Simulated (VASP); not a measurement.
Level of theory: PBEsol GGA, VASP's PBE PAW potentials (set 64) (plane waves; VASP).

Input for VASP

File POSCAR:
```
GaSb(110) slab
1
    6.1156008516     0.0000000000     0.0000000000
    0.0000000000     4.3243824670     0.0000000000
    0.0000000000     0.0000000000    28.0115111535
Ga Sb
6 6
Direct
  0.9459614564   0.0000000000   0.6763570796
  0.5251615579   0.5000000000   0.6195426742
  0.0130446099   0.0000000000   0.5389234372
  0.5130446099   0.5000000000   0.4610765628
  0.0251615579   0.0000000000   0.3804573258
  0.4459614564   0.5000000000   0.3236429204
  0.2731912687   0.0000000000   0.6160613772
  0.7327206322   0.5000000000   0.7035458351
  0.2599204749   0.0000000000   0.4602541250
  0.7599204749   0.5000000000   0.5397458750
  0.2327206322   0.0000000000   0.2964541649
  0.7731912687   0.5000000000   0.3839386228
```

### INCAR
```
SYSTEM = GaSb(110) slab
PREC = Normal
ENCUT = 400
EDIFF = 1E-6
NELM = 100
ALGO = Normal
LREAL = .FALSE.
LASPH = .TRUE.
ISMEAR = 0
SIGMA = 0.05
GGA = PS
LMAXMIX = 4
LWAVE = .FALSE.
LCHARG = .FALSE.
NELMIN = 4
LDIPOL = .TRUE.
IDIPOL = 3
DIPOL = 0.5 0.5 0.5
LVHAR = .TRUE.
LORBIT = 11
```

**KPOINTS**
```
K-points
0
gamma
 4 5 1
0 0 0
```

POTCAR, in this order: Ga_d Sb (PBE.64 set). Program: vasp_std. Read from the step before: WAVECAR.

The run wrote:

File OSZICAR:
```
       N       E                     dE             d eps       ncg     rms          rms(c)
DAV:   1    -0.469489627905E+02   -0.46949E+02   -0.29101E-05  1328   0.113E-01    0.557E-03
DAV:   2    -0.469489598382E+02    0.29523E-05   -0.91955E-06  1216   0.636E-02    0.179E-03
DAV:   3    -0.469489599468E+02   -0.10866E-06   -0.38904E-06  1160   0.149E-02    0.175E-03
DAV:   4    -0.469489600823E+02   -0.13543E-06   -0.16828E-06   816   0.170E-02
   1 F= -.46948960E+02 E0= -.46948960E+02  d E =-.376093E-10
```

### OUTCAR
```
------------------------ aborting loop because EDIFF is reached ----------------------------------------
  FORCE on cell =-STRESS in cart. coord.  units (eV):
  Direction    XX          YY          ZZ          XY          YZ          ZX
  --------------------------------------------------------------------------------------
  Total       -1.8362358     -2.1176927     -1.4166419      0.0000000      0.0000000      0.0000000
  in kB       -3.9713601     -4.5800872     -3.0638741      0.0000000      0.0000000      0.0000000
  external PRESSURE =      -3.8717738 kB  Pullay stress =       0.0000000 kB
  volume of cell :      740.80
      direct lattice vectors                 reciprocal lattice vectors
     6.115600852  0.000000000  0.000000000     0.163516231  0.000000000  0.000000000
     0.000000000  4.324382467  0.000000000     0.000000000  0.231246891  0.000000000
     0.000000000  0.000000000 28.011511153     0.000000000  0.000000000  0.035699609
 POSITION                                       TOTAL-FORCE (eV/Angst)
 -----------------------------------------------------------------------------------
      5.78512      0.00000     18.94578        -0.089574      0.000000     -0.022562
      3.21168      2.16219     17.35433        -0.021198      0.000000      0.035405
      0.07978      0.00000     15.09606         0.028817      0.000000     -0.047823
      3.13758      2.16219     12.91545         0.028817      0.000000      0.047823
      0.15388      0.00000     10.65718        -0.021198      0.000000     -0.035405
      2.72732      2.16219      9.06573        -0.089574      0.000000      0.022562
      1.67073      0.00000     17.25681        -0.054692      0.000000     -0.106037
      4.48103      2.16219     19.70738         0.055078      0.000000     -0.020239
      1.58957      0.00000     12.89241         0.081569      0.000000      0.040921
      4.64737      2.16219     15.11910         0.081569      0.000000     -0.040921
      1.42323      0.00000      8.30413         0.055078      0.000000      0.020239
      4.72853      2.16219     10.75470        -0.054692      0.000000      0.106037
 -----------------------------------------------------------------------------------
    total drift:                                0.017001      0.000000     -0.000131
  FREE ENERGIE OF THE ION-ELECTRON SYSTEM (eV)
  ---------------------------------------------------
  free  energy   TOTEN  =       -46.9489600823 eV

  energy  without entropy=      -46.9489600822  energy(sigma->0) =      -46.94896008

 total charge

# of ion       s       p       d       tot
------------------------------------------
    1        0.976   0.649   9.950  11.575
    2        0.909   0.749   9.964  11.621
    3        0.912   0.746   9.960  11.618
    4        0.912   0.746   9.960  11.618
    5        0.909   0.749   9.964  11.621
    6        0.976   0.649   9.950  11.575
    7        1.135   1.330   0.027   2.492
    8        1.183   1.256   0.022   2.461
    9        1.134   1.325   0.027   2.486
   10        1.134   1.325   0.027   2.486
   11        1.183   1.256   0.022   2.461
   12        1.135   1.330   0.027   2.492
--------------------------------------------------
tot         12.496  12.110  59.900  84.506
```
(Selected blocks of OUTCAR.)

This is a static run at fixed atoms, and its electronic loop converged. The geometry is not fully relaxed: forces of up to 0.12 eV/Å remain.

The cell is a thin slab with vacuum, built from GaSb (zinc blende): (110) face.
